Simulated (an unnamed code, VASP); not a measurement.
## RuCl2: VASP beside the unnamed code

File INCAR:

```
SYSTEM = RuCl2
  PREC = Accurate
  ENCUT = 520
  EDIFF = 1E-7
  ISMEAR = 0
  SIGMA = 0.05
  LREAL = .False.
  LASPH = .True.
  NELM = 100
  ALGO = Normal
  ISIF = 2
  LWAVE = .False.
  LCHARG = .False.
  ISPIN = 2
  MAGMOM = 1 -1 0 0 0 0
  LORBIT = 11
  LMAXMIX = 4
  LDAU = .True.
  LDAUTYPE = 2
  LDAUL = 2 -1
  LDAUU = 3 0
  LDAUJ = 0 0
  LDAUPRINT = 1
  METAGGA = R2SCAN
  LMIXTAU = .True.
  NBANDS = 41
```

Contents of KPOINTS:

```
regular mesh
0
Gamma
  3 5 4
  0 0 0
```

POSCAR

```
RuCl2
1.0
    6.2708011000      0.0000000000      0.0000000000
    0.0000000000      3.8441258200      0.0000000000
   -0.0030868400      0.0000000000      4.4215722700
Ru Cl
2 4
Direct
    0.0000000000      0.0000000000      0.0000000000
    0.5000000000      0.5000000000      0.0000000000
    0.6879000000      0.0000000000      0.2889000000
    0.1879000000      0.5000000000      0.2889000000
    0.3121000000      0.0000000000      0.7111000000
    0.8121000000      0.5000000000      0.7111000000
```

The input input.yaml:

```yaml
crystal:
  lattice:
    - [6.2708011, 0.0, 0.0]
    - [0.0, 3.84412582, 0.0]
    - [-0.00308684, 0.0, 4.42157227]
  atoms:
    - { symbol: Ru, position: [0.0, 0.0, 0.0], spin: 1.0 }
    - { symbol: Ru, position: [0.5, 0.5, 0.0], spin: -1.0 }
    - { symbol: Cl, position: [0.6879, 0.0, 0.2889] }
    - { symbol: Cl, position: [0.1879, 0.5, 0.2889] }
    - { symbol: Cl, position: [0.3121, 0.0, 0.7111] }
    - { symbol: Cl, position: [0.8121, 0.5, 0.7111] }
hamiltonian:
  xc: r2scan
  pseudopotentials: { kind: paw }
  hubbard: { sites: [{ species: Ru, l: d, u_eff: 3.0 }] }
magnetization:
  spin_polarized: true
kpoints:
  mp_grid: { grid: [3, 5, 4] }
scf:
  occupations: { method: gaussian, width: 0.05 }
output:
  forces: true
  stress: true
  eigenvalues: true
```

The cell comes from a database or a generator and needn't be the stable form of this composition.

Alike in both runs: task single point; functional r2SCAN; k mesh 3 × 5 × 4; occupations gaussian, width 0.05 eV; collinear spin, antiferromagnetic start; Hubbard terms Ru d U = 3 eV.

|  | VASP | unnamed code |
| --- | --- | --- |
| version | VASP 6.6.1 | unnamed code |
| potentials or method | VASP PAW PBE potentials, release 64 (Ru_pv, Cl) | unnamed-code PAW |
| plane-wave cutoff (eV) | 520 | 500 |
| valence electrons in the cell | 56 | 60 |

The unnamed code gave:

| Item | Value |
| --- | --- |
| gap on the k mesh at the Fermi level (eV) | 2.41 |
| least direct gap on the mesh (eV) | 2.57 |
| pressure (GPa) | 4.3 |
| largest component of the traceless stress (GPa) | 7.66 |
| rms of the force components (eV/Å) | 1.080 |
| net moment per atom (μB) | 0.00 |

Problem. What did VASP give for the same quantities?

Solution. gap on the k mesh at the Fermi level (eV): 2.36; least direct gap on the mesh (eV): 2.51; pressure (GPa): 4.8; largest component of the traceless stress (GPa): 7.77; rms of the force components (eV/Å): 1.067; net moment per atom (μB): 0.00.

The programs project onto different local orbitals, so the same U acts differently. Atom by atom the forces differ by 0.035 eV/Å (rms over components). The two sets of potentials don't hold the same shells in valence.

Caveats: the PAW data sets were made with another functional, which shifts forces and pressure a little (VASP); an odd mesh through Γ misses points on the zone boundary, where band edges often lie (VASP); the magnetic or orbital state may not be the lowest (unnamed code); odd divisions of the mesh miss points on the zone boundary, where band edges often lie, so the gap on the mesh can be too wide (unnamed code); the PAW data sets come from PBE, with cores solved anew for the run's functional, which leaves a small shift of forces and pressure (unnamed code); forces of over 1 eV/Å show positions far from the minimum, so gaps and moduli don't describe the material at rest (unnamed code). The state reached can hang on the start; a lower one may exist.

Run times:

- unnamed code: 8.7 min of wall time on 2 threads of an Arm Neoverse V2, started by `dft run input.yaml --threads 2 --pin off --max-ram 5632MiB --backend cpu --events-out ev --progress --plain --runs-dir out`.

Each time is that of a single run on a shared host, so it is rough. A time includes anything else that the run computed. The unnamed code was a development build. These times show the scale of the cost.
